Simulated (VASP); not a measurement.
Here is the system:

```xyz
1
Lattice="-1.5800 1.5800 1.5800 1.5800 -1.5800 1.5800 1.5800 1.5800 -1.5800" Properties=species:S:1:pos:R:3 pbc="T T T"
Mo     0.0000     0.0000     0.0000
```

Calculation: PBE GGA, VASP's PBE PAW potentials (set 64) (plane waves; VASP). Run with 480 eV cut-off, 20×20×20 Γ-centred mesh, first-order Methfessel-Paxton smearing of 0.10 eV, potentials Mo_sv.

Each row applies one change to this cell, which was relaxed at other settings and keeps the small stress of the first row; at a fixed cut-off the stress holds a Pulay part, so it need not integrate to ΔE exactly. Stress is in GPa, positive when the cell is compressed.

```json
[
 {"change": "none", "ΔE (meV/atom)": "0.0", "σxx": "0.81", "σyy": "0.81", "σzz": "0.81", "largest shear component, with its sign (GPa)": "0.00", "largest force (eV/Å)": "0.000"},
 {"change": "uniaxial strain of +0.5 % along z", "ΔE (meV/atom)": "0.1", "σxx": "-0.01", "σyy": "-0.01", "σzz": "-1.47", "largest shear component, with its sign (GPa)": "0.00", "largest force (eV/Å)": "0.000"},
 {"change": "uniaxial strain of -0.5 % along z", "ΔE (meV/atom)": "1.0", "σxx": "1.64", "σyy": "1.64", "σzz": "3.16", "largest shear component, with its sign (GPa)": "0.00", "largest force (eV/Å)": "0.000"},
 {"change": "uniaxial strain of +1.0 % along z", "ΔE (meV/atom)": "1.3", "σxx": "-0.81", "σyy": "-0.81", "σzz": "-3.69", "largest shear component, with its sign (GPa)": "0.00", "largest force (eV/Å)": "0.000"},
 {"change": "uniaxial strain of -1.0 % along z", "ΔE (meV/atom)": "3.2", "σxx": "2.48", "σyy": "2.48", "σzz": "5.60", "largest shear component, with its sign (GPa)": "0.00", "largest force (eV/Å)": "0.000"},
 {"change": "uniaxial strain of +1.5 % along z", "ΔE (meV/atom)": "3.6", "σxx": "-1.58", "σyy": "-1.58", "σzz": "-5.84", "largest shear component, with its sign (GPa)": "0.00", "largest force (eV/Å)": "0.000"},
 {"change": "uniaxial strain of -1.5 % along z", "ΔE (meV/atom)": "[?]", "σxx": "[?]", "σyy": "[?]", "σzz": "[?]", "largest shear component, with its sign (GPa)": "[?]", "largest force (eV/Å)": "[?]"},
 {"change": "uniaxial strain of +2.0 % along z", "ΔE (meV/atom)": "[?]", "σxx": "[?]", "σyy": "[?]", "σzz": "[?]", "largest shear component, with its sign (GPa)": "[?]", "largest force (eV/Å)": "[?]"},
 {"change": "uniaxial strain of -2.0 % along z", "ΔE (meV/atom)": "11.3", "σxx": "4.21", "σyy": "4.21", "σzz": "10.71", "largest shear component, with its sign (GPa)": "0.00", "largest force (eV/Å)": "0.000"},
 {"change": "uniaxial strain of +2.5 % along z", "ΔE (meV/atom)": "11.3", "σxx": "-3.05", "σyy": "-3.05", "σzz": "-9.98", "largest shear component, with its sign (GPa)": "0.00", "largest force (eV/Å)": "0.000"},
 {"change": "uniaxial strain of -2.5 % along z", "ΔE (meV/atom)": "17.2", "σxx": "5.11", "σyy": "5.11", "σzz": "13.40", "largest shear component, with its sign (GPa)": "0.00", "largest force (eV/Å)": "0.000"},
 {"change": "uniaxial strain of +3.0 % along z", "ΔE (meV/atom)": "16.7", "σxx": "-3.75", "σyy": "-3.75", "σzz": "-11.96", "largest shear component, with its sign (GPa)": "0.00", "largest force (eV/Å)": "0.000"},
 {"change": "uniaxial strain of -3.0 % along z", "ΔE (meV/atom)": "24.5", "σxx": "6.03", "σyy": "6.03", "σzz": "16.20", "largest shear component, with its sign (GPa)": "0.00", "largest force (eV/Å)": "0.000"}
]
```

Fill in the missing entries.

- uniaxial strain of +2.0 % along z, ΔE (meV/atom): 7.0
- uniaxial strain of +2.0 % along z, σxx: -2.33
- uniaxial strain of +2.0 % along z, σyy: -2.33
- uniaxial strain of +2.0 % along z, σzz: -7.94
- uniaxial strain of +2.0 % along z, largest shear component, with its sign (GPa): 0.00
- uniaxial strain of +2.0 % along z, largest force (eV/Å): 0.000
- uniaxial strain of -1.5 % along z, ΔE (meV/atom): 6.6
- uniaxial strain of -1.5 % along z, σxx: 3.34
- uniaxial strain of -1.5 % along z, σyy: 3.34
- uniaxial strain of -1.5 % along z, σzz: 8.11
- uniaxial strain of -1.5 % along z, largest shear component, with its sign (GPa): 0.00
- uniaxial strain of -1.5 % along z, largest force (eV/Å): 0.000

Failed runs are left out, and for metals the shear rows, which the mesh's noise covers.

The compound is Mo in the bcc structure.
